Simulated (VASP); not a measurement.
Consider the following.

```
CELL_PARAMETERS angstrom
      1.82314    -3.15777     0.00000
      1.82314     3.15777     0.00000
      0.00000     0.00000     5.49657
ATOMIC_POSITIONS crystal
  Mn 0.00000 0.00000 0.50000
  Mn 0.00000 0.00000 0.00000
  As 0.33333 0.66667 0.25000
  As 0.66667 0.33333 0.75000
```
Starting moments (μB, in the order of the record's atoms Mn Mn As As): 2.9 2.9 -0.1 -0.1.

Calculation: PBE GGA, VASP's PBE PAW potentials (set 64) (plane waves; VASP). Numerical set-up: 500 eV cut-off, 10×10×6 Γ-centred mesh, first-order Methfessel-Paxton smearing of 0.10 eV, potentials Mn_pv As.

Energy and stress use the plane-wave basis of the starting cell.

### Question
The ions, cell shape and volume at an external pressure of 5.0 GPa are relaxed. What does this cell relax into?

### Answer

```
CELL_PARAMETERS angstrom
      1.79396    -3.10724     0.00000
      1.79396     3.10724     0.00000
      0.00000     0.00000     5.40787
ATOMIC_POSITIONS crystal
  Mn 0.00000 0.00000 0.50000
  Mn 0.00000 0.00000 0.00000
  As 0.33333 0.66667 0.25000
  As 0.66667 0.33333 0.75000
```
Space group P6_3/mmc (194), at a tolerance of 0.03 Å. The cell ends with 5.22 μB, on the sites 2.67 2.67 -0.10 -0.10 μB.

### Question
How do energy and volume change from the first to the last step?

### Answer
The energy (σ→0) changes by +11.5 meV/atom and the volume by -4.7 %, in 4 ionic steps.

```tsv
step	E(σ→0) (eV)	max force (eV/Å)	pressure (GPa)	volume (Å³)
1	-28.2731	0.000	0.18	63.29
2	-28.1794	0.000	7.08	59.03
3	-28.2252	0.000	5.09	60.23
4	-28.2271	0.000	4.98	60.29
```

The compound is MnAs in the NiAs type structure. This run relaxes it under an external pressure of 5 GPa. Symmetry was kept, so distortions that lower it aren't found.
